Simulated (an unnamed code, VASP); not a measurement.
## MoS2 (2H-MoS2 monolayer) in two plane-wave programs

Wanted: the spread between two codes on one cell, functional and k mesh.

Method: plane waves, with VASP 6.6.1 beside it; band structure at PBE with D3(BJ), spin-orbit coupling, single point at PBE with D3(BJ) and band structure at PBE with D3(BJ), in the unnamed code.

## (1) The starting structure

The cell holds 3 atoms: 1 Mo and 2 S. Cell: a = 3.151 Å, b = 3.151 Å, c = 22.000 Å, α = 90.0°, β = 90.0°, γ = 120.0°. Vacuum lies along c.

## (2) the unnamed code: band structure, PBE with D3(BJ), spin-orbit coupling

The unnamed code runs on its fully relativistic PAW (standard-fr) files.

The same path points are solved in both programs, so levels can be compared one by one.

input.yaml reads:

```yaml
crystal:
  lattice:
    - [3.1510679983, 0.0, 0.0]
    - [-1.5755339991, 2.7289049355, 0.0]
    - [0.0, 0.0, 22.0]
  atoms:
    - { symbol: Mo, position: [0.3333333333, 0.6666666667, 0.5] }
    - { symbol: S, position: [0.6666666667, 0.3333333333, 0.4286452981] }
    - { symbol: S, position: [0.6666666667, 0.3333333333, 0.5713547019] }
hamiltonian:
  xc: pbe
  pseudopotentials: { kind: paw_fr }
  dispersion: d3bj
magnetization:
  noncollinear: true
  spin_orbit: true
kpoints:
  mp_grid: { grid: [12, 12, 1] }
  band_path:
    path:
      - [0.0, 0.0, 0.0]
      - [0.03846, 0.0, 0.0]
      - [0.07692, 0.0, 0.0]
      - [0.15385, 0.0, 0.0]
      - [0.19231, 0.0, 0.0]
      - [0.26923, 0.0, 0.0]
      - [0.30769, 0.0, 0.0]
      - [0.34615, 0.0, 0.0]
      - [0.42308, 0.0, 0.0]
      - [0.46154, 0.0, 0.0]
      - [0.5, 0.0, 0.0]
      - [0.48718, 0.02564, 0.0]
      - [0.47436, 0.05128, 0.0]
      - [0.44872, 0.10256, 0.0]
      - [0.4359, 0.12821, 0.0]
      - [0.41026, 0.17949, 0.0]
      - [0.39744, 0.20513, 0.0]
      - [0.37179, 0.25641, 0.0]
      - [0.35897, 0.28205, 0.0]
      - [0.34615, 0.30769, 0.0]
      - [0.33333, 0.33333, 0.0]
      - [0.30769, 0.30769, 0.0]
      - [0.25641, 0.25641, 0.0]
      - [0.23077, 0.23077, 0.0]
      - [0.20513, 0.20513, 0.0]
      - [0.15385, 0.15385, 0.0]
      - [0.12821, 0.12821, 0.0]
      - [0.07692, 0.07692, 0.0]
      - [0.05128, 0.05128, 0.0]
      - [0.0, 0.0, 0.0]
    npoints: 1
scf:
  occupations: { method: gaussian, width: 0.03 }
  n_extra_bands: 14
efield:
  axis: 3
  dipole_correction: true
  ramp_width: 0.04
output:
  forces: true
  eigenvalues: true
```

The run is started by

```sh
$ dft run input.yaml --threads 4 --pin off --max-ram 9216MiB --backend cpu --events-out ev --progress --plain --runs-dir out
```

Numbers of over 12 decimals in the logs are rounded to 6 here.

The log of the run:

```text
scf.n_extra_bands = 14 over 26 filled bands (N_el = 26.0): the run solves 40 bands
Engine: dft, aarch64-unknown-linux-gnu
Pseudopotentials: kind: paw_fr
Pseudopotential: Mo, paw_fr, valence charge 14, recommended cutoff 420 eV (normal), Mo.paw#standard-fr
Pseudopotential: S, paw_fr, valence charge 6, recommended cutoff 420 eV (normal), S.paw#standard-fr
Functional definition: PBE
  parameter kappa = 0.804
  parameter beta = 0.066725
  exchange = pbe_x(kappa = kappa, mu = beta*pi^2/3)
  correlation = pbe_c(beta = beta)
non-collinear run that drives no moment, with spin-orbit: no starting moment large enough to seed its density (crystal.atoms[].spin), no starting occupations that ask for one, no magnetisation constraint and no magnetic field, so the semilocal B_xc is pinned to zero
Crystal: 3 atoms, lattice volume = 189.177 Å³
Basis set: ecut = 420 eV, 3637 PW (Γ), exchange–correlation on 48×48×300 points (8 copies of the dense FFT grid, shifted against one another)
Bands: 40, of which v1, the nominal top of the filled ones, is band 26 counted from 1 (25 counted from 0)
Symmetry: 6 space group operations + 6 with time reversal
k-points: 19 of 144 (time reversal used)
Projection manifold: j_resolved (fully-relativistic pseudo-atomic orbitals)
Non-local potential: Mo, projectors of the file, l = 0: 3, l = 1: 4, l = 2: 4, l = 3: 2
Non-local potential: S, projectors of the file, l = 0: 2, l = 1: 4, l = 2: 4
PAW form: soft (Blöchl's): semilocal exchange-correlation on the pseudo side does not see the compensation charge
PAW one-centre angular grid: Mo, 590 points (default); XC on 64 Gauss nodes
PAW one-centre angular grid: S, 110 points (default); XC on 64 Gauss nodes
Initial density: superposition of atomic densities (neutral atoms: chi_scale 0, normalization atom)
Initial wavefunctions: pseudopotential atomic-orbital guess
Functional: x = pbe(κ = 0.804, μ = 0.219515), c = pbe(β = 0.066725)
SCF iter   1: F=—  HF=-6766.384835 eV  |F-HF|=—  |Δ(HF+E_count)|=         —  Δρ=4.70e-2  dr2=6.35e0  dr2_m=0.00e0 (ungated)  ethr=3.10e-3  |M|=0.00e0 ∫|m|=0.00e0 μB  |m|>n=0.0e0 m-floor=0.0e0 τ_xc=0.0e0  β_m=0.30  p=0.000 e·Å  D=3.10e-14 V/Å  ΔV_dip=-0.00 eV  dr2_dipole=3.95e-7  V_vac-E_F(+/−)=5.22/5.22 eV  ⟨swp⟩=12.9  Hψ=5494  notcnv=0  defer=4
efield: sawtooth ramp at fractional position 0.9800 (placed from the atoms, in the widest stretch of the axis that holds none; the zero of the levels goes with the place), width 0.0400; the density the first Hamiltonian is built on has a dipole p = 0.000 e·Å; the dipole correction subtracts the counter field D = 3.10e-14 V/Å, which shifts the + side's vacuum level by -0.00 eV against the − side's; the planar-averaged density in the ramp window peaks in size at 1.7e-6 e/Å³
preconditioner: auto → none  [insulator: Δε(μ)=1.687 eV  Ē_g=10.698 eV  σ=0.030 eV  W_gap=1.00  n_scr=12 (ndim 8)  ℏωp=11.5 eV  f_vac=0.681  D(μ)=0.00/eV (n_scr^D=0)  ε∞_Penn≈2.1]
SCF iter   2: F=—  HF=-6765.500462 eV  |F-HF|=—  |Δ(HF+E_count)|=   8.84e-1  Δρ=2.37e-2  dr2=3.69e0  dr2_m=0.00e0 (ungated)  ethr=3.10e-3  |M|=0.00e0 ∫|m|=0.00e0 μB  |m|>n=0.0e0 m-floor=0.0e0 τ_xc=0.0e0  β_m=0.26  p=-0.000 e·Å  D=-2.61e-4 V/Å  ΔV_dip=0.01 eV  dr2_dipole=3.05e-6  V_vac-E_F(+/−)=6.81/6.81 eV  ⟨swp⟩=4.1  Hψ=1939  notcnv=0  defer=114
SCF iter   3: F=—  HF=-6765.030146 eV  |F-HF|=—  |Δ(HF+E_count)|=   4.70e-1  Δρ=1.57e-2  dr2=4.46e-1  dr2_m=0.00e0 (ungated)  ethr=3.10e-3  |M|=0.00e0 ∫|m|=0.00e0 μB  |m|>n=0.0e0 m-floor=0.0e0 τ_xc=0.0e0  β_m=0.30  p=0.000 e·Å  D=1.50e-4 V/Å  ΔV_dip=-0.00 eV  dr2_dipole=1.80e-6  V_vac-E_F(+/−)=5.09/5.09 eV  ⟨swp⟩=3.1  Hψ=1428  notcnv=0  defer=114
SCF iter   4: F=—  HF=-6764.947654 eV  |F-HF|=—  |Δ(HF+E_count)|=   8.25e-2  Δρ=6.68e-3  dr2=3.91e-2  dr2_m=0.00e0 (ungated)  ethr=1.72e-3  |M|=0.00e0 ∫|m|=0.00e0 μB  |m|>n=0.0e0 m-floor=0.0e0 τ_xc=0.0e0  β_m=0.48  p=-0.001 e·Å  D=-5.67e-4 V/Å  ΔV_dip=0.01 eV  dr2_dipole=2.00e-5  V_vac-E_F(+/−)=5.07/5.06 eV  ⟨swp⟩=2.4  Hψ=1094  notcnv=0  defer=114
SCF iter   5: F=—  HF=-6764.945685 eV  |F-HF|=—  |Δ(HF+E_count)|=   1.97e-3  Δρ=1.95e-3  dr2=2.07e-2  dr2_m=0.00e0 (ungated)  ethr=1.50e-4  |M|=0.00e0 ∫|m|=0.00e0 μB  |m|>n=0.0e0 m-floor=0.0e0 τ_xc=0.0e0  β_m=0.33  p=0.008 e·Å  D=7.59e-3 V/Å  ΔV_dip=-0.17 eV  dr2_dipole=3.82e-3  V_vac-E_F(+/−)=4.89/5.06 eV  ⟨swp⟩=2.4  Hψ=1154  notcnv=0  defer=114
SCF iter   6: F=—  HF=-6764.943813 eV  |F-HF|=—  |Δ(HF+E_count)|=   1.87e-3  Δρ=1.03e-3  dr2=3.06e-3  dr2_m=0.00e0 (ungated)  ethr=7.95e-5  |M|=0.00e0 ∫|m|=0.00e0 μB  |m|>n=0.0e0 m-floor=0.0e0 τ_xc=0.0e0  β_m=0.34  p=-0.002 e·Å  D=-1.46e-3 V/Å  ΔV_dip=0.03 eV  dr2_dipole=1.18e-4  V_vac-E_F(+/−)=4.99/4.96 eV  ⟨swp⟩=2.3  Hψ=892  notcnv=0  defer=114
SCF iter   7: F=—  HF=-6764.943510 eV  |F-HF|=—  |Δ(HF+E_count)|=   3.04e-4  Δρ=2.89e-4  dr2=1.04e-4  dr2_m=0.00e0 (ungated)  ethr=1.18e-5  |M|=0.00e0 ∫|m|=0.00e0 μB  |m|>n=0.0e0 m-floor=0.0e0 τ_xc=0.0e0  β_m=0.55  p=-0.000 e·Å  D=-3.01e-4 V/Å  ΔV_dip=0.01 eV  dr2_dipole=6.20e-6  V_vac-E_F(+/−)=4.99/4.98 eV  ⟨swp⟩=2.7  Hψ=944  notcnv=0  defer=114
SCF iter   8: F=—  HF=-6764.943500 eV  |F-HF|=—  |Δ(HF+E_count)|=   9.95e-6  Δρ=7.00e-5  dr2=1.45e-5  dr2_m=0.00e0 (ungated)  ethr=4.02e-7  |M|=0.00e0 ∫|m|=0.00e0 μB  |m|>n=0.0e0 m-floor=0.0e0 τ_xc=0.0e0  β_m=0.55  p=0.000 e·Å  D=4.42e-5 V/Å  ΔV_dip=-0.00 eV  dr2_dipole=5.11e-7  V_vac-E_F(+/−)=4.98/4.98 eV  ⟨swp⟩=2.5  Hψ=1222  notcnv=0  defer=114
SCF iter   9: F=—  HF=-6764.943439 eV  |F-HF|=—  |Δ(HF+E_count)|=   6.10e-5  Δρ=2.05e-5  dr2=8.97e-7  dr2_m=0.00e0 (ungated)  ethr=5.56e-8  |M|=0.00e0 ∫|m|=0.00e0 μB  |m|>n=0.0e0 m-floor=0.0e0 τ_xc=0.0e0  β_m=0.61  p=0.000 e·Å  D=4.25e-5 V/Å  ΔV_dip=-0.00 eV  dr2_dipole=7.62e-8  V_vac-E_F(+/−)=4.98/4.98 eV  ⟨swp⟩=2.3  Hψ=1033  notcnv=0  defer=114
SCF iter  10: F=-6764.943439 eV  HF=-6764.943439 eV  |F-HF|=1.78e-8  |Δ(HF+E_count)|=   3.83e-8  Δρ=4.71e-6  dr2=3.19e-8  dr2_m=0.00e0 (ungated)  ethr=3.85e-10  |M|=0.00e0 ∫|m|=0.00e0 μB  |m|>n=0.0e0 m-floor=0.0e0 τ_xc=0.0e0  p=-0.000 e·Å  D=-1.74e-5 V/Å  ΔV_dip=0.00 eV  dr2_dipole=4.80e-9  V_vac-E_F(+/−)=4.98/4.98 eV  ⟨swp⟩=15.7  Hψ=5132  notcnv=0
SCF 1 converged in 10 iterations: F = -6764.943439 eV  dr2 = 3.19e-8
  greatest PAW one-centre occupation: 0.998 electrons in one spin orbital (limit 2), on the Mo atom at site 0 (counted from 0), in its partial waves of l = 0
NSCF: frozen V_eff on 30 k-points
efield: sawtooth ramp at fractional position 0.9800 (kept from the solve that this one continues, or follows in the run), width 0.0400; the density the first Hamiltonian is built on has a dipole p = -0.000 e·Å; the dipole correction subtracts the counter field D = -1.74e-5 V/Å, which shifts the + side's vacuum level by +0.00 eV against the − side's; the planar-averaged density in the ramp window peaks in size at 2.1e-6 e/Å³
SCF converged after 10 iterations
Magnetization: |M| = 0.0000 μB,  M = (+0.0000, +0.0000, +0.0000) μB
Absolute magnetization: 0.0000 μB (∫|m|)
  site 0: m = (+0.0000, +0.0000, +0.0000) μB, |m| = 0.0000 μB  (R = 0.99 Å)
  site 1: m = (+0.0000, +0.0000, +0.0000) μB, |m| = 0.0000 μB  (R = 0.99 Å)
  site 2: m = (+0.0000, +0.0000, +0.0000) μB, |m| = 0.0000 μB  (R = 0.99 Å)
Free energy (F): -6764.943439 eV
Harris-Foulkes:  -6764.943439 eV  (|F-HF|=1.78e-8)
Internal energy: -6764.943439 eV  (E = F + TS)
E sigma→0 (E₀):  -6764.943439 eV
Fermi energy:    -0.411990 eV
Dipole field:    D = 0.000078 V/Å  (p = 0.000082 e·Å, saw-weighted, corrected)
Work function:   Φ+ = 4.9814 eV   Φ− = 4.9831 eV
Levels:          The Fermi level and band energies are counted from a zero that moves with the ramp; work functions are not
--- Per-component energies (eV) ---
  E_band       = -457.113659
  E_kinetic    = 656.248422
  E_local      = -18534.637502  (includes V_loc(G=0)·N_el)
  E_nonlocal   = 198.767686
  E_hartree    = 8890.419062
  E_xc         = -378.541231
  E_vxc        = -405.041276  (∫ρ·V_xc dr)
  E_paw        = -4402.515442  (= ΣΔE_a)
  E_vpaw       = -153.285573  (= ΣTr[D̂ρ^β])
  E_aug_tail   = 0.000041  (compensation charges beyond the density's cutoff)
  E_efield     = 0.000000  (sawtooth field / dipole correction)
  E_vefield    = 0.000000  (∫n·V_field dr)
  E_ewald      = 6806.275047
  E_disp       = -0.959521  (pairwise vdW)
  E_smearing   = -0.000000  (= −TS)
  E_closure    = 0.000000  (closes the sum)
  Σ components = -6764.943439   (vs F -6764.943439, Δ=0.00e0)
--- Forces (eV/Å), atoms counted from 1 ---
  atom   1  Mo    -0.00000000    -0.00000000     0.00003966
  atom   2  S      0.00000000     0.00000000     0.02473213
  atom   3  S      0.00000000     0.00000000    -0.02475526
  max |Σ_I F_I| component: 1.65e-5 eV/Å
--- Band table (eV; the first three rows and the last of 19) ---
  k-point 0: bands = [... 22 lower, -2.7384, -2.7384, -1.4375, -1.4375, 1.4581, 1.4581, 1.5377, 1.5377, ... 10 higher]
  k-point 1: bands = [... 22 lower, -2.5039, -2.5039, -1.4798, -1.4798, 1.3500, 1.3500, 1.4380, 1.4380, ... 10 higher]
  k-point 2: bands = [... 22 lower, -2.4399, -2.4399, -1.6911, -1.6911, 0.9534, 0.9534, 1.2956, 1.2956, ... 10 higher]
  k-point 18: bands = [... 22 lower, -3.5672, -3.5439, -1.4146, -1.2681, 0.4441, 0.4468, 1.6642, 1.6967, ... 10 higher]
```

Wall time 25 s (4 threads of Arm Neoverse V1, shared host); peak memory 0.99 GiB; 96 s of CPU time.

In the SCF lines HF is the Harris–Foulkes energy and dr2 the Hartree energy of the density residual, in eV; the loop may stop once dr2 is under the threshold and the program's other checks hold. Hψ counts applications of the Hamiltonian.

## (3) VASP: band structure, PBE with D3(BJ), spin-orbit coupling

The same cell, functional, mesh and smearing now go to VASP, with its own data sets and cutoff.

Lines of VASP's logs that name or quote its potential files are left out.

INCAR reads:

```
SYSTEM = MoS2
PREC = Normal
ENCUT = 350
EDIFF = 1E-06
NELM = 120
ISMEAR = 0
SIGMA = 0.03
LREAL = .FALSE.
ALGO = Fast
GGA = PE
IVDW = 12
LNONCOLLINEAR = .TRUE.
MAGMOM = 0 0 0 0 0 0 0 0 0
NBANDS = 30
GGA_COMPAT = .FALSE.
LASPH = .TRUE.
LSORBIT = .TRUE.
LMAXMIX = 4
LWAVE = .FALSE.
LCHARG = .FALSE.
KPAR = 4
IDIPOL = 3
LDIPOL = .TRUE.
DIPOL = 0.5 0.5 0.5
```

POSCAR reads:

```
MoS2
1.0
    3.1510679983      0.0000000000      0.0000000000
   -1.5755339991      2.7289049355      0.0000000000
    0.0000000000      0.0000000000     22.0000000000
Mo S
1 2
Direct
    0.3333333333      0.6666666667      0.5000000000
    0.6666666667      0.3333333333      0.4286452981
    0.6666666667      0.3333333333      0.5713547019
```

KPOINTS reads:

```
Automatic mesh
0
Gamma
12 12 1
0 0 0
```

KPOINTS_OPT reads:

```
Line mode
14
Line-mode
Reciprocal
  0.00000000   0.00000000   0.00000000 GAMMA
  0.50000000   0.00000000   0.00000000 M

  0.50000000   0.00000000   0.00000000 M
  0.33333333   0.33333333   0.00000000 K

  0.33333333   0.33333333   0.00000000 K
  0.00000000   0.00000000   0.00000000 GAMMA
```

Potentials, in the order of the species: Mo and S (PBE family, release 64).

The run is started by

```sh
$ mpirun -np 4 vasp_ncl
```

The log of the run:

```text
[banner, memory and clock lines left out]
running    4 mpi-ranks, on    1 nodes
 distrk:  each k-point on    1 cores,    4 groups
 distr:  one band on    1 cores,    1 groups

 POSCAR found type information on POSCAR MoS
 POSCAR found :  2 types and       3 ions
 LDA part: xc-table for (Slater+PW92), standard interpolation
 POSCAR, INCAR and KPOINTS ok, starting setup
 FFT: planning ... GRIDC
 FFT: planning ... GRID_SOFT
 FFT: planning ... GRID
 WAVECAR not read
 entering main loop
       N       E                     dE             d eps       ncg     rms          rms(c)
DAV:   1     0.116926988645E+03    0.11693E+03   -0.50694E+03  1884   0.654E+02
DAV:   2    -0.845923426178E+01   -0.12539E+03   -0.11802E+03  2776   0.168E+02
DAV:   3    -0.229864969812E+02   -0.14527E+02   -0.14337E+02  2468   0.657E+01
DAV:   4    -0.233349113539E+02   -0.34841E+00   -0.34684E+00  2360   0.121E+01
DAV:   5    -0.233438807036E+02   -0.89693E-02   -0.89665E-02  2396   0.191E+00    0.260E+01
RMM:   6    -0.221621697631E+02    0.11817E+01   -0.41697E+00  2012   0.110E+01    0.891E+00
RMM:   7    -0.219351327959E+02    0.22704E+00   -0.11012E+00  2010   0.643E+00    0.722E+00
RMM:   8    -0.218135562236E+02    0.12158E+00   -0.63207E-01  2102   0.467E+00    0.147E+00
RMM:   9    -0.218049239298E+02    0.86323E-02   -0.74390E-02  2217   0.222E+00    0.433E-01
RMM:  10    -0.218036512963E+02    0.12726E-02   -0.13504E-02  2228   0.777E-01    0.302E-01
RMM:  11    -0.218029155085E+02    0.73579E-03   -0.26547E-03  2296   0.349E-01    0.145E-01
RMM:  12    -0.218030845964E+02   -0.16909E-03   -0.85330E-04  2507   0.169E-01    0.588E-02
RMM:  13    -0.218030242235E+02    0.60373E-04   -0.25628E-04  2149   0.102E-01    0.546E-02
RMM:  14    -0.218030249190E+02   -0.69548E-06   -0.12295E-04  2328   0.639E-02    0.354E-02
RMM:  15    -0.218030394535E+02   -0.14534E-04   -0.27923E-05  2248   0.349E-02    0.186E-02
RMM:  16    -0.218033269448E+02   -0.28749E-03   -0.30814E-04  2914   0.699E-02    0.309E-02
RMM:  17    -0.218033767107E+02   -0.49766E-04   -0.12086E-05  2160   0.206E-02    0.164E-02
RMM:  18    -0.218034243207E+02   -0.47610E-04   -0.27897E-06  2217   0.957E-03    0.874E-03
RMM:  19    -0.218034637300E+02   -0.39409E-04   -0.22062E-05  2688   0.202E-02    0.174E-03
RMM:  20    -0.218034797191E+02   -0.15989E-04   -0.10612E-06  1727   0.686E-03    0.385E-03
RMM:  21    -0.218034824075E+02   -0.26884E-05   -0.28785E-07  1455   0.345E-03    0.271E-03
RMM:  22    -0.218034876277E+02   -0.52202E-05   -0.72927E-07  1640   0.397E-03    0.598E-04
RMM:  23    -0.218034881612E+02   -0.53349E-06   -0.93561E-08  1219   0.209E-03
   1 F= -.22762932E+02 E0= -.22762932E+02  d E =-.653674E-17  mag=    -0.0000     0.0000     0.0000
 Start KPOINTS_OPT (optional k-point list driver)
k-point batch [1-31\42]
       N       E                     dE             ncg
DAV:   1    -0.758963290107E+02   -0.13455E+05     1868
DAV:   2    -0.395405114845E+04   -0.38782E+04     2842
DAV:   3    -0.436365384879E+04   -0.40960E+03     2410
DAV:   4    -0.437233912774E+04   -0.86853E+01     2280
DAV:   5    -0.437255215024E+04   -0.21302E+00     2410
DAV:   6    -0.437255922463E+04   -0.70744E-02     2388
DAV:   7    -0.437255949189E+04   -0.26726E-03     2484
DAV:   8    -0.437255950532E+04   -0.13426E-04     2214
DAV:   9    -0.437255950598E+04   -0.66277E-06     1574
k-point batch [32-42\42]
       N       E                     dE             ncg
DAV:   1     0.113535252232E+05   -0.23884E+04      676
DAV:   2     0.101396185332E+05   -0.12139E+04      986
DAV:   3     0.998407040288E+04   -0.15555E+03      874
DAV:   4     0.997969878495E+04   -0.43716E+01      836
DAV:   5     0.997958498613E+04   -0.11380E+00      812
DAV:   6     0.997958110681E+04   -0.38793E-02      862
DAV:   7     0.997958096268E+04   -0.14413E-03      832
DAV:   8     0.997958095467E+04   -0.80069E-05      800
DAV:   9     0.997958095426E+04   -0.41411E-06      584
```

(Continued in part 2 of 2.)

[Lines on the potential files, build, host, timing and source positions are cut from VASP's logs without a mark.]

[Logs are printed without paths, hosts, clocks, repeated set-up lines and the standing remarks that a program may print on its own settings, such as how far it seeks lower states.]

[Hosts, paths, dates, database ids (printed as entryN), source tags and the programs' standing remarks are cut or masked in the printed files.]
